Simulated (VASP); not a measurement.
# BaZrO3 (Pm-3m) in VASP: single point with LDA

Aim: the single point of BaZrO3 with LDA.

Everything below comes from runs of VASP 6.6.1. Logs are shortened: lines on timing, memory, paths and dates and some standing lists are left out, and cuts for length are marked.

### Step 1. The cell of the first run

Symmetry: Pm-3m, No. 221, cubic system. The conventional cell has a = 4.147 Å, b = 4.147 Å, c = 4.147 Å, α = 90.00°, β = 90.00°, γ = 90.00°. Ba (site symmetry m-3m) has 12 O at 2.93 Å and 8 Zr at 3.59 Å within 3.9 Å. Within 2.7 Å of Zr (site symmetry m-3m) lie 6 O at 2.07 Å. O (site symmetry 4/mmm) has 2 Zr at 2.07 Å within 2.7 Å.

### Step 2. Single point, LDA

File INCAR:

```
SYSTEM = BaZrO3
PREC = Accurate
ENCUT = 520
EDIFF = 1E-6
ISMEAR = 0
SIGMA = 0.01
LREAL = Auto
LASPH = .TRUE.
NELM = 80
ALGO = Normal
ISIF = 2
LWAVE = .FALSE.
LCHARG = .TRUE.
LELF = .TRUE.
LVHAR = .TRUE.
NBANDS = 96
LUSENCCL = .FALSE.
```

File KPOINTS:

```
regular mesh
0
G
  2 2 2
  0 0 0
```

File POSCAR:

```
BaZrO3
1.0
   -4.1474990099      4.1474990099      4.1474990099
    4.1474990099     -4.1474990099      4.1474990099
    4.1474990099      4.1474990099     -4.1474990099
Ba Zr O
4 4 12
Direct
    0.0000000000      0.0000000000      0.0000000000
    0.5000000000      0.5000000000      0.0000000000
    0.5000000000      0.0000000000      0.5000000000
    0.0000000000      0.5000000000      0.5000000000
    0.5000000000      0.5000000000      0.5000000000
    0.0000000000      0.0000000000      0.5000000000
    0.0000000000      0.5000000000      0.0000000000
    0.5000000000      0.0000000000      0.0000000000
    0.5000000000      0.2500000000      0.2500000000
    0.0000000000      0.7500000000      0.2500000000
    0.0000000000      0.2500000000      0.7500000000
    0.5000000000      0.7500000000      0.7500000000
    0.2500000000      0.5000000000      0.2500000000
    0.7500000000      0.0000000000      0.2500000000
    0.7500000000      0.5000000000      0.7500000000
    0.2500000000      0.0000000000      0.7500000000
    0.2500000000      0.2500000000      0.5000000000
    0.7500000000      0.7500000000      0.5000000000
    0.7500000000      0.2500000000      0.0000000000
    0.2500000000      0.7500000000      0.0000000000
```

Potentials or basis: VASP PAW LDA potentials, release 64 (Ba_sv, Zr_sv, O).

On the command line:

```
$ cat potpaw_LDA.64/Ba_sv/POTCAR potpaw_LDA.64/Zr_sv/POTCAR potpaw_LDA.64/O/POTCAR > POTCAR
$ mpirun -np 1 vasp_std > vasp.out
```

OUTCAR:

```text
SYSTEM = BaZrO3
   PREC = Accurate
   ENCUT = 520
   EDIFF = 1E-6
   ISMEAR = 0
   LREAL = Auto
   LASPH = .TRUE.
   NELM = 80
   ISIF = 2

 ion  position               nearest neighbor table
   1  0.000  0.000  0.000-  10 2.93  11 2.93  14 2.93  16 2.93  17 2.93  19 2.93  20 2.93  18 2.93
                             9 2.93  13 2.93  15 2.93  12 2.93   5 3.59   6 3.59   6 3.59   7 3.59
   2  0.500  0.500  0.000-   9 2.93  12 2.93  13 2.93  15 2.93  18 2.93  19 2.93  20 2.93  17 2.93
                            14 2.93  10 2.93  16 2.93  11 2.93   5 3.59   5 3.59   6 3.59   8 3.59
   3  0.500  0.000  0.500-   9 2.93  12 2.93  14 2.93  16 2.93  17 2.93  18 2.93  19 2.93  20 2.93
                            15 2.93  11 2.93  13 2.93  10 2.93   5 3.59   8 3.59   6 3.59   5 3.59
   4  0.000  0.500  0.500-  10 2.93  11 2.93  13 2.93  15 2.93  17 2.93  18 2.93  20 2.93  19 2.93
                            12 2.93  16 2.93  14 2.93   9 2.93   5 3.59   7 3.59   6 3.59   6 3.59
   5  0.500  0.500  0.500-   9 2.07  12 2.07  13 2.07  15 2.07  17 2.07  18 2.07   3 3.59   4 3.59
                             1 3.59   2 3.59   2 3.59   3 3.59   4 3.59   1 3.59
   6  0.000  0.000  0.500-  10 2.07  11 2.07  14 2.07  16 2.07  17 2.07  18 2.07   3 3.59   4 3.59
                             1 3.59   2 3.59   1 3.59   4 3.59   3 3.59   2 3.59
   7  0.000  0.500  0.000-  10 2.07  11 2.07  13 2.07  15 2.07  19 2.07  20 2.07   3 3.59   4 3.59
                             1 3.59   2 3.59   4 3.59   1 3.59   2 3.59   3 3.59
   8  0.500  0.000  0.000-   9 2.07  12 2.07  14 2.07  16 2.07  19 2.07  20 2.07   3 3.59   4 3.59
                             1 3.59   2 3.59   3 3.59   2 3.59   1 3.59   4 3.59
   9  0.500  0.250  0.250-   5 2.07   8 2.07   2 2.93   3 2.93   4 2.93   1 2.93
  10  0.000  0.750  0.250-   6 2.07   7 2.07   1 2.93   4 2.93   3 2.93   2 2.93
  11  0.000  0.250  0.750-   6 2.07   7 2.07   1 2.93   4 2.93   2 2.93   3 2.93
  12  0.500  0.750  0.750-   5 2.07   8 2.07   2 2.93   3 2.93   1 2.93   4 2.93
  13  0.250  0.500  0.250-   5 2.07   7 2.07   2 2.93   4 2.93   3 2.93   1 2.93
  14  0.750  0.000  0.250-   6 2.07   8 2.07   1 2.93   3 2.93   4 2.93   2 2.93
  15  0.750  0.500  0.750-   5 2.07   7 2.07   2 2.93   4 2.93   1 2.93   3 2.93
  16  0.250  0.000  0.750-   6 2.07   8 2.07   1 2.93   3 2.93   2 2.93   4 2.93
  17  0.250  0.250  0.500-   5 2.07   6 2.07   4 2.93   2 2.93   3 2.93   1 2.93
  18  0.750  0.750  0.500-   5 2.07   6 2.07   4 2.93   1 2.93   3 2.93   2 2.93
  19  0.750  0.250  0.000-   7 2.07   8 2.07   4 2.93   1 2.93   2 2.93   3 2.93
  20  0.250  0.750  0.000-   7 2.07   8 2.07   3 2.93   1 2.93   2 2.93   4 2.93

  LATTYP: Found a body centered cubic cell.
 ALAT       =     8.2949980198

  Lattice vectors:

 A1 = (  -4.1474990099,   4.1474990099,   4.1474990099)
 A2 = (   4.1474990099,  -4.1474990099,   4.1474990099)
 A3 = (   4.1474990099,   4.1474990099,  -4.1474990099)

Analysis of symmetry for initial positions (statically):
=====================================================================
 Subroutine PRICEL returns following result:

  LATTYP: Found a simple cubic cell.
 ALAT       =     4.1474990099

  Lattice vectors:

 A1 = (   0.0000000000,   4.1474990099,   0.0000000000)
 A2 = (   4.1474990099,   0.0000000000,   0.0000000000)
 A3 = (   0.0000000000,   0.0000000000,  -4.1474990099)

   4 primitive cells build up your supercell.

 Routine SETGRP: Setting up the symmetry group for a
 body centered cubic supercell.

 Subroutine GETGRP returns: Found 48 space group operations
 (whereof 48 operations were pure point group operations)
 out of a pool of 48 trial point group operations.

The static configuration has the point symmetry O_h .

Analysis of symmetry for dynamics (positions and initial velocities):
=====================================================================
 Subroutine PRICEL returns following result:

  LATTYP: Found a simple cubic cell.
 ALAT       =     4.1474990099

  Lattice vectors:

 A1 = (   0.0000000000,   4.1474990099,   0.0000000000)
 A2 = (   4.1474990099,   0.0000000000,   0.0000000000)
 A3 = (   0.0000000000,   0.0000000000,  -4.1474990099)

   4 primitive cells build up your supercell.

 Routine SETGRP: Setting up the symmetry group for a
 body centered cubic supercell.

 Subroutine GETGRP returns: Found 48 space group operations
 (whereof 48 operations were pure point group operations)
 out of a pool of 48 trial point group operations.

The dynamic configuration has the point symmetry O_h .

 Subroutine INISYM returns: Found 48 space group operations
 (whereof 48 operations are pure point group operations),
 and found     4 'primitive' translations

----------------------------------------------------------------------------------------

                                     Primitive cell
[... 33 lines left out ...]

 Generating k-lattice:

  Cartesian coordinates                     Fractional coordinates (reciprocal lattice)
     0.000000000  0.060277290  0.060277290     0.500000000  0.000000000  0.000000000
     0.060277290  0.000000000  0.060277290     0.000000000  0.500000000  0.000000000
     0.060277290  0.060277290  0.000000000     0.000000000  0.000000000  0.500000000

  Length of vectors
     0.085244961  0.085244961  0.085244961

  Shift w.r.t. Gamma in fractional coordinates (k-lattice)
     0.000000000  0.000000000  0.000000000

 Subroutine IBZKPT returns following result:
 ===========================================

 Found      3 irreducible k-points:

 Following reciprocal coordinates:
            Coordinates               Weight
  0.000000  0.000000  0.000000      1.000000
  0.500000  0.000000  0.000000      6.000000
  0.500000  0.500000  0.500000      1.000000
   k-points           NKPTS =      3   k-points in BZ     NKDIM =      3   number of bands    NBANDS=     96
   number of dos      NEDOS =    301   number of ions     NIONS =     20
   total plane-waves  NPLWV = 157464
   dimension x,y,z NGX =    54 NGY =   54 NGZ =   54
   dimension x,y,z NGXF=   108 NGYF=  108 NGZF=  108
   ions per type =               4   4  12
   NGX,Y,Z   is equivalent  to a cutoff of  12.50, 12.50, 12.50 a.u.
   NGXF,Y,Z  is equivalent  to a cutoff of  24.99, 24.99, 24.99 a.u.
 SYSTEM =  BaZrO3
   PREC   = accura    normal or accurate (medium, high low for compatibility)
   ISTART =      0    job   : 0-new  1-cont  2-samecut
   ICHARG =      2    charge: 1-file 2-atom 10-const
   ISPIN  =      1    spin polarized calculation?
   LNONCOLLINEAR =      F non collinear calculations
   LSORBIT =      F    spin-orbit coupling
   LASPH  =      T    aspherical Exc in radial PAW
   ENCUT  =  520.0 eV  38.22 Ry    6.18 a.u.  13.36 13.36 13.36*2*pi/ulx,y,z
   NELM   =     80;   NELMIN=  2; NELMDL= -5     # of ELM steps
   EDIFF  = 0.1E-05   stopping-criterion for ELM
   LREAL  =      T    real-space projection
   EDIFFG = 0.1E-04   stopping-criterion for IOM
   NSW    =      0    number of steps for IOM
   IBRION =     -1    ionic relax: 0-MD 1-quasi-New 2-CG
   NFREE  =      0    steps in history (QN), initial steepest desc. (CG)
   ISIF   =      2    stress and relaxation
   ISYM   =      2    0-nonsym 1-usesym 2-fastsym
   POTIM  = 0.5000    time-step for ionic-motion
   TEBEG  =    0.0;   TEEND  =   0.0 temperature during run
   PSTRESS=    0.0 pullay stress
   NELECT =     160.0000    total number of electrons
   NUPDOWN=      -1.0000    fix difference up-down
   EMIN   =  10.00;   EMAX   =-10.00  energy-range for DOS
   EFERMI =   0.00;   METHOD = LEGACY
   ISMEAR =     0;   SIGMA  =   0.01  broadening in eV -4-tet -1-fermi 0-gaus
   EFERMI_NEDOS =   21; number of points for ismear=-14 and -15
   IALGO  =     38    algorithm
   IMIX   =      4    mixing-type and parameters
     AMIX     =   0.40;   BMIX     =  1.00
     AMIX_MAG =   1.60;   BMIX_MAG =  1.00
  volume/ion in A,a.u.               =      14.27        96.29
  Fermi-wavevector in a.u.,A,eV,Ry     =   1.349922  2.550982 24.793737  1.822288
  Thomas-Fermi vector in A             =   2.477469
   LORBIT       =      0    0 simple, 1 ext, 2 COOP (PROOUT), +10 PAW based schemes
   GGA     = CA    functional components
   LHFCALC =     F    Hartree Fock is set to
   AEXX    =    0.0000 exact exchange contribution
   IVDW    =     0    specifies the selected vdW correction
   LEPSILON=     F    determine dielectric tensor
   LRPA    =     F    only Hartree local field effects (RPA)
 non-spin polarized calculation
 Gauss-broadening in eV      SIGMA  =   0.01
  energy-cutoff  :      520.00
  volume of cell :      285.38
 maximum number of plane-waves:      7712
 NGX is ok and might be reduce to    54
   NGX = 27   NGY = 27   NGZ = 27

 number of electron     160.0000077 magnetization

 Free energy of the ion-electron system (eV)
  ---------------------------------------------------
  ext. energy  EPLUGINS =         0.00000000
  ---------------------------------------------------
  free energy    TOTEN  =      -182.90858610 eV

  energy without entropy =     -182.90858610  energy(sigma->0) =     -182.90858610

 E-fermi :   3.7894     XC(G=0): -11.3936

 val. band max:        3.7070634291   @ k =   0.5000   0.5000   0.5000
 cond. band min:       6.8314996114   @ k =   0.0000   0.0000   0.0000
 fundamental gap:      3.1244361823
 Fermi energy:         3.7893865411

 k-point     1 :       0.0000    0.0000    0.0000
  band No.  band energies     occupation
      1     -42.7728      2.00000
      2     -42.7645      2.00000
      3     -42.7645      2.00000
      4     -42.7645      2.00000
      5     -21.4374      2.00000
      6     -21.4374      2.00000
[... 274 lines left out ...]
     91       9.7374      0.00000
     92       9.7374      0.00000
 [bands above 92 left out]

------------------------ aborting loop because EDIFF is reached ----------------------------------------

  FORCE on cell =-STRESS in cart. coord.  units (eV):
  Direction    XX          YY          ZZ          XY          YZ          ZX
  --------------------------------------------------------------------------------------
  -------------------------------------------------------------------------------------
  Total        2.7639840      2.7639840      2.7639840      0.0000000      0.0000000      0.0000000
  in kB       15.5176958     15.5176958     15.5176958      0.0000000      0.0000000      0.0000000
  external PRESSURE =      15.5176958 kB  Pullay stress =       0.0000000 kB

 VOLUME and BASIS-vectors are now :
 -----------------------------------------------------------------------------
  energy-cutoff  :      520.00
  volume of cell :      285.38
      direct lattice vectors                 reciprocal lattice vectors
    -4.147499010  4.147499010  4.147499010     0.000000000  0.120554580  0.120554580
     4.147499010 -4.147499010  4.147499010     0.120554580  0.000000000  0.120554580
     4.147499010  4.147499010 -4.147499010     0.120554580  0.120554580  0.000000000

 POSITION                                       TOTAL-FORCE (eV/Angst)
 -----------------------------------------------------------------------------------
      0.00000      0.00000      0.00000         0.000000      0.000000     -0.000000
      0.00000      0.00000      4.14750        -0.000000      0.000000      0.000000
      0.00000      4.14750      0.00000         0.000000     -0.000000     -0.000000
      4.14750      0.00000      0.00000        -0.000000      0.000000     -0.000000
      2.07375      2.07375      2.07375        -0.000000     -0.000000     -0.000000
      2.07375      2.07375     -2.07375         0.000000      0.000000     -0.000000
[... 12 lines left out ...]
     -2.07375      2.07375      4.14750        -0.000000      0.000000      0.000000
      2.07375     -2.07375      4.14750        -0.000000     -0.000000      0.000000
 -----------------------------------------------------------------------------------
    total drift:                               -0.000000      0.000000     -0.000000

  FREE ENERGIE OF THE ION-ELECTRON SYSTEM (eV)
  ---------------------------------------------------
  free  energy   TOTEN  =      -182.9085861006 eV

  energy  without entropy=     -182.9085861006  energy(sigma->0) =     -182.90858610
```

Run time: 20 s. Hardware: 1 × NVIDIA H100 80GB with 1 thread of Intel Xeon Platinum 8481C at 2.70GHz (Sapphire Rapids), shared host; peak memory 1.3 GiB.

Results:

```yaml
Free_energy: -182.9086 eV
Pressure: 1.6 GPa
Band_gap_on_the_k_mesh: 3.12 eV
```

Caveat: the k points lie up to 0.54 Å⁻¹ apart; spin-orbit coupling is left out, which moves the levels of the heavy elements. A k mesh can miss the band edges.
